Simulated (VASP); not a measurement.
Computed with exact exchange on PBE orbitals, VASP's PBE PAW potentials (set 64) (plane waves; VASP 6.6.1).

VASP input:

**POSCAR**
```
AlN
1
    0.0000000000     2.2188190000     2.2188190000
    2.2188190000     0.0000000000     2.2188190000
    2.2188190000     2.2188190000     0.0000000000
Al N
1 1
Direct
  0.0000000000   0.0000000000   0.0000000000
  0.2500000000   0.2500000000   0.2500000000
```

INCAR:
```
SYSTEM = AlN
PREC = Normal
ENCUT = 500
EDIFF = 1E-8
NELM = 1
ALGO = Eigenval
LREAL = .FALSE.
LASPH = .TRUE.
ISMEAR = 0
SIGMA = 0.01
GGA = PE
LWAVE = .FALSE.
LCHARG = .FALSE.
AEXX = 1.0
ALDAC = 0.0
AGGAC = 0.0
LHFCALC = .TRUE.
PRECFOCK = Normal
ISYM = 3
```

KPOINTS:
```
K-points
0
Gamma
4 4 4
```

POTCAR, in this order: Al_GW N_GW_new (PBE.64 set). Program: vasp_std. Read from the step before: WAVECAR.

Output of the run:

### OSZICAR
```
       N       E                     dE             d eps       ncg     rms          rms(c)
EIG:   1    -0.257560264546E+02   -0.25756E+02    0.00000E+00     0   0.000E+00
   1 F= -.25756026E+02 E0= -.25756026E+02  d E =-.380170E-64
```

File OUTCAR:
```
------------------------ aborting loop because EDIFF is reached ----------------------------------------
  volume of cell :       21.85
      direct lattice vectors                 reciprocal lattice vectors
     0.000000000  2.218819000  2.218819000    -0.225345105  0.225345105  0.225345105
     2.218819000  0.000000000  2.218819000     0.225345105 -0.225345105  0.225345105
     2.218819000  2.218819000  0.000000000     0.225345105  0.225345105 -0.225345105
  FREE ENERGIE OF THE ION-ELECTRON SYSTEM (eV)
  ---------------------------------------------------
  free  energy   TOTEN  =       -25.7560264546 eV

  energy  without entropy=      -25.7560264546  energy(sigma->0) =      -25.75602645

  exchange ACFDT corr.  =         0.00000000  see jH, gK, PRB 81, 115126
```
(Selected blocks of OUTCAR.)

The energy is the Hartree–Fock energy evaluated on PBE orbitals; it holds no correlation energy.

The compound is AlN in the zinc blende structure, a metastable form; wurtzite is the usual one. This cell is one point of a volume scan, at 1.04 of the reference volume. The k-mesh is coarse (spacing up to 0.61 per Å, 2π included), so the numbers may not be converged in it.
